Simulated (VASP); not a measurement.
VASP runs on Mg₂Sn (antifluorite) share one base input (PBE GGA, plane waves, VASP's PBE PAW potentials (set 64)) and change the settings named in each case.

**KPOINTS**
```
Automatic mesh
0
Gamma
5 5 5
0 0 0
```

**POSCAR**
```
Mg2Sn
1
    0.0000000000     3.4476000000     3.4476000000
    3.4476000000     0.0000000000     3.4476000000
    3.4476000000     3.4476000000     0.0000000000
Mg Sn
2 1
Direct
  0.2500000000   0.2500000000   0.2500000000
  0.7500000000   0.7500000000   0.7500000000
  0.0000000000   0.0000000000   0.0000000000
```

INCAR:
```
SYSTEM = Mg2Sn
PREC = Accurate; ENCUT = 400; LREAL = .FALSE.
LASPH = .TRUE.
EDIFF = 1E-6; NELM = 100; ALGO = Normal
LMAXMIX = 4
ISMEAR = 0; SIGMA = 0.05
GGA = PE
ISIF = 2
LWAVE = .FALSE.; LCHARG = .FALSE.
```

POTCAR, in this order: Mg Sn_d (PBE.64 set). Program: vasp_std.

```
change          pressure (GPa)  irreducible k-points
--------------  --------------  --------------------
base run                 -1.40                    10
ISYM = -1                -1.42                   125
ISYM = 0                 -1.42                    63
ISYM = 1                 -1.40                    10
SYMPREC = 1E-3           -1.40                    10
```

The compound is Mg2Sn in the antifluorite structure. The cell was not relaxed at this level. The Γ-centred mesh keeps the crystal's full symmetry, so the pressure should not depend on ISYM: the small difference between -1.40 and -1.42 GPa is numerical noise, not a physical effect.
